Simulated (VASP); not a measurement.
Calculation: LDA (Ceperley-Alder, Perdew-Zunger), VASP's LDA PAW potentials (set 64) (plane waves; VASP).

A VASP calculation is set up with these files.

File KPOINTS:
```
Automatic mesh
0
Gamma
5 5 5
0 0 0
```

INCAR:
```
# general
SYSTEM   =  CsPbCl3
PREC     =  Accurate
ENCUT    =  400   # plane-wave cut-off (eV)
LREAL    =  .FALSE.
LASPH    =  .TRUE.   # aspherical one-centre terms
NBANDS   =  78

# electronic loop
EDIFF    =  1E-7
NELM     =  100
ALGO     =  Normal   # blocked Davidson
LMAXMIX  =  4   # l cut-off of mixed one-centre charges

# smearing
ISMEAR   =  0
SIGMA    =  0.01   # width (eV)

# output
LWAVE    =  .FALSE.
LCHARG   =  .FALSE.
NEDOS    =  1001

# other
LOPTICS  =  .TRUE.
CSHIFT   =  0.1
```

POSCAR:
```
CsPbCl3
1
    5.5267393186     0.0000000000    -0.0000000000
    0.0000000000     5.5267393186     0.0000000000
   -0.0000000000     0.0000000000     5.5267393186
Cs Pb Cl
1 1 3
Direct
  0.0000000000   0.0000000000   0.0000000000
  0.5000000000   0.5000000000   0.5000000000
  0.5000000000   0.0000000000   0.5000000000
  0.0000000000   0.5000000000   0.5000000000
  0.5000000000   0.5000000000   0.0000000000
```

POTCAR, in this order: Cs_sv Pb_d Cl (LDA.64 set). Program: vasp_std.

The run wrote:

### OSZICAR
```
       N       E                     dE             d eps       ncg     rms          rms(c)
DAV:   1     0.344540052423E+03    0.34454E+03   -0.13859E+04  1560   0.431E+02
DAV:   2     0.215711545921E+02   -0.32297E+03   -0.29025E+03  1704   0.137E+02
DAV:   3    -0.190624944570E+02   -0.40634E+02   -0.39368E+02  1846   0.547E+01
DAV:   4    -0.201550219699E+02   -0.10925E+01   -0.10898E+01  1936   0.960E+00
DAV:   5    -0.201813179344E+02   -0.26296E-01   -0.26291E-01  2040   0.154E+00    0.573E+00
DAV:   6    -0.195030177852E+02    0.67830E+00   -0.31939E-01  2290   0.466E+00    0.333E+00
DAV:   7    -0.194494061988E+02    0.53612E-01   -0.16716E-01  2304   0.141E+00    0.190E+00
DAV:   8    -0.194453447811E+02    0.40614E-02   -0.39810E-02  2098   0.698E-01    0.799E-01
DAV:   9    -0.194419595663E+02    0.33852E-02   -0.41630E-03  2224   0.295E-01    0.168E-01
DAV:  10    -0.194419948226E+02   -0.35256E-04   -0.71215E-04  1858   0.564E-02    0.253E-02
DAV:  11    -0.194419920555E+02    0.27670E-05   -0.24350E-05  2264   0.166E-02    0.275E-02
DAV:  12    -0.194419886641E+02    0.33915E-05   -0.38013E-06  2002   0.781E-03    0.607E-03
DAV:  13    -0.194419885787E+02    0.85330E-07   -0.48438E-07  2064   0.200E-03
   1 F= -.19441989E+02 E0= -.19441989E+02  d E =-.669838E-23
 imaginary and real dielectric function
```

**OUTCAR**
```
------------------------ aborting loop because EDIFF is reached ----------------------------------------
  FORCE on cell =-STRESS in cart. coord.  units (eV):
  Direction    XX          YY          ZZ          XY          YZ          ZX
  --------------------------------------------------------------------------------------
  Total       -0.1582267     -0.1582267     -0.1582267     -0.0000000     -0.0000000      0.0000000
  in kB       -1.5017005     -1.5017005     -1.5017005     -0.0000000     -0.0000000      0.0000000
  external PRESSURE =      -1.5017005 kB  Pullay stress =       0.0000000 kB
  volume of cell :      168.81
      direct lattice vectors                 reciprocal lattice vectors
     5.526739319  0.000000000  0.000000000     0.180938514  0.000000000  0.000000000
     0.000000000  5.526739319  0.000000000     0.000000000  0.180938514  0.000000000
     0.000000000  0.000000000  5.526739319     0.000000000  0.000000000  0.180938514
 POSITION                                       TOTAL-FORCE (eV/Angst)
 -----------------------------------------------------------------------------------
      0.00000      0.00000      0.00000         0.000000      0.000000      0.000000
      2.76337      2.76337      2.76337         0.000000      0.000000      0.000000
      2.76337      0.00000      2.76337         0.000000      0.000000      0.000000
      0.00000      2.76337      2.76337         0.000000      0.000000      0.000000
      2.76337      2.76337      0.00000         0.000000      0.000000      0.000000
 -----------------------------------------------------------------------------------
    total drift:                                0.000000      0.000000      0.000000
  FREE ENERGIE OF THE ION-ELECTRON SYSTEM (eV)
  ---------------------------------------------------
  free  energy   TOTEN  =       -19.4419885787 eV

  energy  without entropy=      -19.4419885787  energy(sigma->0) =      -19.44198858

 plasma frequency squared (from intraband transitions) (eV^2)
  --------------------------------------------------------------------------------------
       0.000       0.000      -0.000
       0.000       0.000       0.000
      -0.000       0.000       0.000

 plasma frequency squared (from interband transitions, int dw w eps(2)(w)) (eV^2)
  --------------------------------------------------------------------------------------
     281.086       0.000       0.000       0.000       0.000       0.000
       0.000      -0.000     281.086       0.000      -0.000      -0.000
       0.000      -0.000      -0.000       0.000     281.086       0.000
```
(Selected blocks of OUTCAR.)

The dielectric response may not be converged in the k-mesh: the Gamma-centred 5 5 5 mesh misses the zone corner R, where the band edges of this cubic perovskite lie. Spin-orbit coupling, which is strong for lead, was left out.

The compound is CsPbCl3 in the cubic perovskite structure, the ideal cubic form; the compound distorts at low or room temperature. It was relaxed first.
